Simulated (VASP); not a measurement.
Computed with modified Becke-Johnson potential (mBJ), VASP's LDA PAW potentials (set 64) (plane waves; VASP).

VASP ran on this input.

### KPOINTS
```
kpoints
0
G
 6 6 4
```

File POSCAR:
```
Si
1
    3.7902248885     0.0000000000     0.0000000000
    0.0000000000     3.7902248885     0.0000000000
    0.0000000000     0.0000000000     5.4313955636
Si
4
Direct
  0.0000000000   0.0000000000   0.0000000000
  0.5000000000   0.0000000000   0.2500000000
  0.5000000000   0.5000000000   0.5000000000
  0.0000000000   0.5000000000   0.7500000000
```

### KPOINTS_OPT
```
k-points along high-symmetry lines
15
Line-mode
Reciprocal
  0.000000   0.000000   0.000000 ! GAMMA
  0.500000   0.500000   0.000000 ! S

  0.000000   0.000000   0.000000 ! GAMMA
  0.000000   0.000000   0.500000 ! Z

  0.000000   0.000000   0.000000 ! GAMMA
  0.500000   0.000000   0.000000 ! X

  0.000000   0.000000   0.000000 ! GAMMA
  0.000000   0.500000   0.000000 ! Y

  0.000000   0.000000   0.000000 ! GAMMA
  0.500000   0.000000   0.500000 ! U

  0.000000   0.000000   0.000000 ! GAMMA
  0.000000   0.500000   0.500000 ! T

  0.500000   0.500000   0.000000 ! S
  0.500000   0.500000   0.500000 ! R

  0.000000   0.000000   0.500000 ! Z
  0.500000   0.500000   0.500000 ! R
```

INCAR:
```
SYSTEM = Si
PREC = Accurate
ENCUT = 400
EDIFF = 1E-6
NELM = 200
ALGO = Normal
LREAL = .FALSE.
LASPH = .TRUE.
ISMEAR = 0
SIGMA = 0.05
METAGGA = MBJ
LMIXTAU = .TRUE.
LWAVE = .FALSE.
LCHARG = .FALSE.
LORBIT = 11
ISIF = 0
```

POTCAR, in this order: Si (LDA.64 set). Program: vasp_std. Read from the step before: WAVECAR.

The run wrote:

### OUTCAR
```
 ion  position               nearest neighbor table
   1  0.000  0.000  0.000-   2 2.33   4 2.33   4 2.33   2 2.33
   2  0.500  0.000  0.250-   1 2.33   3 2.33   3 2.33   1 2.33
   3  0.500  0.500  0.500-   2 2.33   4 2.33   2 2.33   4 2.33
   4  0.000  0.500  0.750-   1 2.33   3 2.33   1 2.33   3 2.33
  LATTYP: Found a simple tetragonal cell.
 ALAT       =     3.7902248885
 C/A-ratio  =     1.4330008702
 Subroutine PRICEL returns following result:
  LATTYP: Found a body centered tetragonal cell.
 ALAT       =     3.7902248885
 C/A-ratio  =     1.4330008702
 Subroutine GETGRP returns: Found 16 space group operations
The static configuration has the point symmetry D_2d.
 The point group associated with its full space group is D_4h.
The dynamic configuration has the point symmetry D_2d.
 Subroutine INISYM returns: Found 16 space group operations
 Subroutine IBZKPT returns following result:
 Found     30 irreducible k-points:

 Following reciprocal coordinates:
            Coordinates               Weight
  0.000000  0.000000  0.000000      1.000000
  0.166667  0.000000  0.000000      4.000000
  0.333333  0.000000  0.000000      4.000000
  0.500000  0.000000  0.000000      2.000000
  0.166667  0.166667  0.000000      4.000000
  0.333333  0.166667  0.000000      8.000000
  0.500000  0.166667  0.000000      4.000000
  0.333333  0.333333  0.000000      4.000000
  0.500000  0.333333  0.000000      4.000000
  0.500000  0.500000  0.000000      1.000000
  0.000000  0.000000  0.250000      2.000000
  0.166667  0.000000  0.250000      8.000000
  0.333333  0.000000  0.250000      8.000000
  0.500000  0.000000  0.250000      4.000000
  0.166667  0.166667  0.250000      8.000000
  0.333333  0.166667  0.250000     16.000000
  0.500000  0.166667  0.250000      8.000000
  0.333333  0.333333  0.250000      8.000000
  0.500000  0.333333  0.250000      8.000000
  0.500000  0.500000  0.250000      2.000000
  0.000000  0.000000  0.500000      1.000000
  0.166667  0.000000  0.500000      4.000000
  0.333333  0.000000  0.500000      4.000000
  0.500000  0.000000  0.500000      2.000000
  0.166667  0.166667  0.500000      4.000000
  0.333333  0.166667  0.500000      8.000000
  0.500000  0.166667  0.500000      4.000000
  0.333333  0.333333  0.500000      4.000000
  0.500000  0.333333  0.500000      4.000000
  0.500000  0.500000  0.500000      1.000000
   k-points           NKPTS =     30   k-points in BZ     NKDIM =     30   number of bands    NBANDS=     12
   number of dos      NEDOS =    301   number of ions     NIONS =      4
   total plane-waves  NPLWV =  28224
   dimension x,y,z NGX =    28 NGY =   28 NGZ =   36
   dimension x,y,z NGXF=    56 NGYF=   56 NGZF=   72
   ions per type =               4
   PREC   = accura    normal or accurate (medium, high low for compatibility)
   ISTART =      1    job   : 0-new  1-cont  2-samecut
   ICHARG =      0    charge: 1-file 2-atom 10-const
   ISPIN  =      1    spin polarized calculation?
   LNONCOLLINEAR =      F non collinear calculations
   LSORBIT =      F    spin-orbit coupling
   INIWAV =      1    electr: 0-lowe 1-rand  2-diag
   ENCUT  =  400.0 eV  29.40 Ry    5.42 a.u.   6.18  6.18  8.86*2*pi/ulx,y,z
   NELM   =    200;   NELMIN=  2; NELMDL=  0     # of ELM steps
   EDIFF  = 0.1E-05   stopping-criterion for ELM
   LREAL  =      F    real-space projection
   NLSPLINE    = F    spline interpolate recip. space projectors
   LMAXMIX     =    2 max onsite mixed and CHGCAR
   VOSKOWN=      0    Vosko Wilk Nusair interpolation
   EDIFFG = 0.1E-04   stopping-criterion for IOM
   NSW    =      0    number of steps for IOM
   NBLOCK =      1;   KBLOCK =      1    inner block; outer block
...
```

**OSZICAR**
```
       N       E                     dE             d eps       ncg     rms          rms(c)
DAV:   1    -0.295412419675E+02   -0.29541E+02   -0.38876E+00   720   0.204E+01    0.366E+00
DAV:   2    -0.294160429402E+02    0.12520E+00   -0.56820E-01   728   0.641E+00    0.240E+00
DAV:   3    -0.289450136416E+02    0.47103E+00   -0.35423E-02   848   0.155E+00    0.119E+00
DAV:   4    -0.284249480290E+02    0.52007E+00   -0.75520E-02   728   0.195E+00    0.228E-01
DAV:   5    -0.284087604166E+02    0.16188E-01   -0.19645E-02   724   0.103E+00    0.286E-01
DAV:   6    -0.282795952567E+02    0.12917E+00   -0.11849E-02   736   0.791E-01    0.143E-01
DAV:   7    -0.283139049854E+02   -0.34310E-01   -0.20450E-02   724   0.102E+00    0.131E-01
DAV:   8    -0.282510319522E+02    0.62873E-01   -0.15874E-03   752   0.312E-01    0.250E-02
DAV:   9    -0.282594599416E+02   -0.84280E-02   -0.43344E-04   816   0.169E-01    0.161E-02
DAV:  10    -0.282515587637E+02    0.79012E-02   -0.36168E-05   808   0.426E-02    0.898E-03
DAV:  11    -0.282550880331E+02   -0.35293E-02   -0.31248E-05   760   0.395E-02    0.347E-03
DAV:  12    -0.282535233184E+02    0.15647E-02   -0.22479E-06   632   0.147E-02    0.197E-03
DAV:  13    -0.282542372682E+02   -0.71395E-03   -0.54074E-07   428   0.632E-03    0.699E-04
DAV:  14    -0.282540078410E+02    0.22943E-03   -0.24646E-07   408   0.463E-03    0.960E-04
DAV:  15    -0.282540316131E+02   -0.23772E-04   -0.49421E-08   392   0.221E-03    0.818E-04
DAV:  16    -0.282542335205E+02   -0.20191E-03   -0.12018E-08   396   0.120E-03    0.358E-04
DAV:  17    -0.282543407200E+02   -0.10720E-03   -0.90718E-09   388   0.906E-04    0.296E-04
DAV:  18    -0.282544600147E+02   -0.11929E-03   -0.19811E-09   384   0.424E-04    0.413E-05
DAV:  19    -0.282544991379E+02   -0.39123E-04   -0.15226E-09   384   0.340E-04    0.171E-05
DAV:  20    -0.282545404112E+02   -0.41273E-04   -0.34612E-10   372   0.185E-04    0.841E-05
DAV:  21    -0.282545092387E+02    0.31173E-04   -0.18216E-10   372   0.113E-04    0.914E-06
DAV:  22    -0.282545111980E+02   -0.19594E-05   -0.80686E-11   372   0.700E-05    0.169E-05
DAV:  23    -0.282545041501E+02    0.70479E-05   -0.50252E-12   372   0.186E-05    0.526E-06
DAV:  24    -0.282545000203E+02    0.41299E-05   -0.60273E-12   372   0.242E-05    0.149E-06
DAV:  25    -0.282544988405E+02    0.11797E-05   -0.84649E-13   372   0.120E-05    0.209E-06
DAV:  26    -0.282544999892E+02   -0.11487E-05    0.71993E-13   372   0.585E-06    0.820E-07
DAV:  27    -0.282545001630E+02   -0.17376E-06   -0.11821E-12   372   0.353E-06
   1 F= -.28254500E+02 E0= -.28254500E+02  d E =-.615963E-14
       N       E                     dE             ncg
       N       E                     dE             ncg
       N       E                     dE             ncg
       N       E                     dE             ncg
```

File OUTCAR:
```
------------------------ aborting loop because EDIFF is reached ----------------------------------------
  volume of cell :       78.03
      direct lattice vectors                 reciprocal lattice vectors
     3.790224889  0.000000000  0.000000000     0.263836587  0.000000000  0.000000000
     0.000000000  3.790224889  0.000000000     0.000000000  0.263836587  0.000000000
     0.000000000  0.000000000  5.431395564     0.000000000  0.000000000  0.184114743
 POSITION                                       TOTAL-FORCE (eV/Angst)
 -----------------------------------------------------------------------------------
      0.00000      0.00000      0.00000         0.000000      0.000000      0.000000
      1.89511      0.00000      1.35785        -0.000000      0.000000     -0.000000
      1.89511      1.89511      2.71570         0.000000     -0.000000      0.000000
      0.00000      1.89511      4.07355         0.000000     -0.000000      0.000000
 -----------------------------------------------------------------------------------
    total drift:                               -0.000000      0.000000      0.000000
  FREE ENERGIE OF THE ION-ELECTRON SYSTEM (eV)
  ---------------------------------------------------
  free  energy   TOTEN  =       -28.2545001630 eV

  energy  without entropy=      -28.2545001630  energy(sigma->0) =      -28.25450016

     CMBJ =    1.0000

     CMBJA=   -0.0120

     CMBJB=    1.0230

     CMBJE=    0.5000

    CMBJ =    1.1334

 total charge

# of ion       s       p       d       tot
------------------------------------------
    1        0.675   0.951   0.000   1.626
    2        0.675   0.951   0.000   1.626
    3        0.675   0.951   0.000   1.626
    4        0.675   0.951   0.000   1.626
--------------------------------------------------
tot          2.701   3.803   0.000   6.504
```
(Selected blocks of OUTCAR.)

OUTCAR:
```
 val. band max:        5.7600572719   @ k =   0.0000   0.0000   0.0000

 cond. band min:       7.0528083220   @ k =   0.3333   0.3333   0.0000


 Fermi energy:         6.0094364808

 k-point     1 :       0.0000    0.0000    0.0000
  band No.  band energies     occupation
      1      -6.2138      2.00000
      2      -2.0552      2.00000
      3      -2.0552      2.00000
      4       3.0137      2.00000
      5       3.0137      2.00000
      6       5.6566      2.00000
      7       5.7601      2.00000
      8       5.7601      2.00000
      9       7.1658      0.00000
     10       7.1658      0.00000
     11       8.9322      0.00000
     12       8.9322      0.00000

 k-point     2 :       0.1667    0.0000    0.0000
  band No.  band energies     occupation
      1      -5.9661      2.00000
      2      -2.1846      2.00000
      3      -1.7855      2.00000
      4       2.0482      2.00000
      5       3.2081      2.00000
      6       4.2783      2.00000
      7       4.8961      2.00000
      8       5.6549      2.00000
      9       7.3956      0.00000
     10       8.9920      0.00000
     11       9.1963      0.00000
     12       9.2182      0.00000

 k-point     3 :       0.3333    0.0000    0.0000
  band No.  band energies     occupation
      1      -5.2428      2.00000
      2      -2.9009      2.00000
      3      -0.9812      2.00000
      4       1.4430      2.00000
      5       2.1421      2.00000
      6       3.4108      2.00000
      7       3.7553      2.00000
      8       5.2474      2.00000
      9       8.0511      0.00000
     10       9.6084      0.00000
     11       9.9861      0.00000
     12      10.0270      0.00000

 k-point     4 :       0.5000    0.0000    0.0000
  band No.  band energies     occupation
      1      -4.1280      2.00000
      2      -4.1280      2.00000
      3       0.3417      2.00000
      4       0.3417      2.00000
      5       2.0833      2.00000
      6       2.0833      2.00000
...
```

mBJ is a potential without an energy functional, so only the levels count. The conduction band minimum printed above is the lowest on the 6×6×4 mesh only. Along the band lines it lies lower, at 6.9055 eV, between GAMMA and S (0.4286 0.4286 0), which makes the gap 1.145 eV.

The compound is Si in the diamond structure. This cell is a film held at an in-plane strain of -1 % and -1 %.
